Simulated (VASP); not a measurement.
Level of theory: PBE GGA, VASP's PBE PAW potentials (set 64) (plane waves; VASP).

Input for VASP

**INCAR**
```
ALGO = Normal
EDIFF = 1E-7
ENCUT = 520
GGA = PE
ISIF = 2
ISMEAR = 0
LASPH = .True.
LCHARG = .False.
LMAXMIX = 4
LREAL = .False.
LWAVE = .False.
NELM = 100
PREC = Accurate
SIGMA = 0.05
SYSTEM = SrTe
```

### KPOINTS
```
Automatic mesh
0
Gamma
7 7 7
0 0 0
```

POSCAR:
```
SrTe
4.7072010
  0.0000000000   0.7071067643   0.7071067643
  0.7071067643   0.0000000000   0.7071067643
  0.7071067643   0.7071067643   0.0000000000
Sr Te
1 1
Cartesian
  0.0000000000   0.0000000000   0.0000000000
  0.7071067643   0.7071067643   0.7071067643
```

POTCAR, in this order: Sr_sv Te (PBE.64 set). Program: vasp_std.

Output of the run:

**OSZICAR**
```
       N       E                     dE             d eps       ncg     rms          rms(c)
DAV:   1     0.710970720102E+02    0.71097E+02   -0.69453E+03   480   0.115E+03
DAV:   2    -0.390247582941E+01   -0.75000E+02   -0.71367E+02   572   0.205E+02
DAV:   3    -0.811642561479E+01   -0.42139E+01   -0.41762E+01   664   0.443E+01
DAV:   4    -0.834769002189E+01   -0.23126E+00   -0.23104E+00   756   0.962E+00
DAV:   5    -0.835068130879E+01   -0.29913E-02   -0.29908E-02   600   0.123E+00    0.153E+01
DAV:   6    -0.825633888144E+01    0.94342E-01   -0.19047E-01   600   0.260E+00    0.920E+00
DAV:   7    -0.826157367713E+01   -0.52348E-02   -0.21797E-01   664   0.318E+00    0.920E-01
DAV:   8    -0.826085711466E+01    0.71656E-03   -0.25780E-02   584   0.814E-01    0.276E-01
DAV:   9    -0.826111411466E+01   -0.25700E-03   -0.87515E-04   620   0.237E-01    0.849E-02
DAV:  10    -0.826130519866E+01   -0.19108E-03   -0.15265E-04   568   0.870E-02    0.199E-02
DAV:  11    -0.826133022189E+01   -0.25023E-04   -0.27575E-05   608   0.358E-02    0.231E-02
DAV:  12    -0.826133078423E+01   -0.56234E-06   -0.20580E-06   676   0.819E-03    0.203E-03
DAV:  13    -0.826133078812E+01   -0.38842E-08   -0.22248E-07   596   0.288E-03
   1 F= -.82613308E+01 E0= -.82613308E+01  d E =-.239407E-12
```

File OUTCAR:
```
------------------------ aborting loop because EDIFF is reached ----------------------------------------
  FORCE on cell =-STRESS in cart. coord.  units (eV):
  Direction    XX          YY          ZZ          XY          YZ          ZX
  --------------------------------------------------------------------------------------
  Total        0.4819660      0.4819660      0.4819660      0.0000000     -0.0000000      0.0000000
  in kB       10.4701719     10.4701719     10.4701719      0.0000000     -0.0000000      0.0000000
  external PRESSURE =      10.4701719 kB  Pullay stress =       0.0000000 kB
  volume of cell :       73.75
      direct lattice vectors                 reciprocal lattice vectors
     0.000000000  3.328493668  3.328493668    -0.150218102  0.150218102  0.150218102
     3.328493668  0.000000000  3.328493668     0.150218102 -0.150218102  0.150218102
     3.328493668  3.328493668  0.000000000     0.150218102  0.150218102 -0.150218102
 POSITION                                       TOTAL-FORCE (eV/Angst)
 -----------------------------------------------------------------------------------
      0.00000      0.00000      0.00000         0.000000     -0.000000      0.000000
      3.32849      3.32849      3.32849        -0.000000      0.000000     -0.000000
 -----------------------------------------------------------------------------------
    total drift:                                0.000000      0.000000      0.000000
  FREE ENERGIE OF THE ION-ELECTRON SYSTEM (eV)
  ---------------------------------------------------
  free  energy   TOTEN  =        -8.2613307881 eV

  energy  without entropy=       -8.2613307881  energy(sigma->0) =       -8.26133079
```
(Selected blocks of OUTCAR.)

**OUTCAR**
```
 val. band max:        2.8648483765   @ k =   0.0000   0.0000   0.0000

 cond. band min:       4.6082448666   @ k =   0.4286   0.4286   0.0000


 Fermi energy:         3.0926278464

 k-point     1 :       0.0000    0.0000    0.0000
  band No.  band energies     occupation
      1     -31.8117      2.00000
      2     -13.8048      2.00000
      3     -13.8048      2.00000
      4     -13.8048      2.00000
      5      -7.1196      2.00000
      6       2.8648      2.00000
      7       2.8648      2.00000
      8       2.8648      2.00000
      9       5.7250      0.00000
     10       6.1335      0.00000
     11       6.1335      0.00000
     12       6.1335      0.00000

 k-point     2 :       0.1429    0.0000    0.0000
  band No.  band energies     occupation
      1     -31.8109      2.00000
      2     -13.8298      2.00000
      3     -13.8059      2.00000
      4     -13.8059      2.00000
      5      -7.0086      2.00000
      6       2.0374      2.00000
      7       2.5796      2.00000
      8       2.5796      2.00000
      9       6.0063      0.00000
     10       6.4013      0.00000
     11       6.4013      0.00000
     12       6.8383      0.00000

 k-point     3 :       0.2857    0.0000    0.0000
  band No.  band energies     occupation
      1     -31.8091      2.00000
      2     -13.8844      2.00000
      3     -13.8083      2.00000
      4     -13.8083      2.00000
      5      -6.7440      2.00000
      6       0.8496      2.00000
      7       2.0944      2.00000
      8       2.0944      2.00000
      9       6.1565      0.00000
     10       7.0722      0.00000
     11       7.0722      0.00000
     12       8.3430      0.00000

 k-point     4 :       0.4286    0.0000    0.0000
  band No.  band energies     occupation
      1     -31.8076      2.00000
      2     -13.9270      2.00000
      3     -13.8103      2.00000
      4     -13.8103      2.00000
      5      -6.5122      2.00000
      6       0.1173      2.00000
...
```

Unless said otherwise, spin-orbit coupling is left out, though it shifts the bands of the heavy elements here.

The compound is SrTe in the rock salt structure. This cell is one point of a volume scan, at 0.97 of the reference volume.
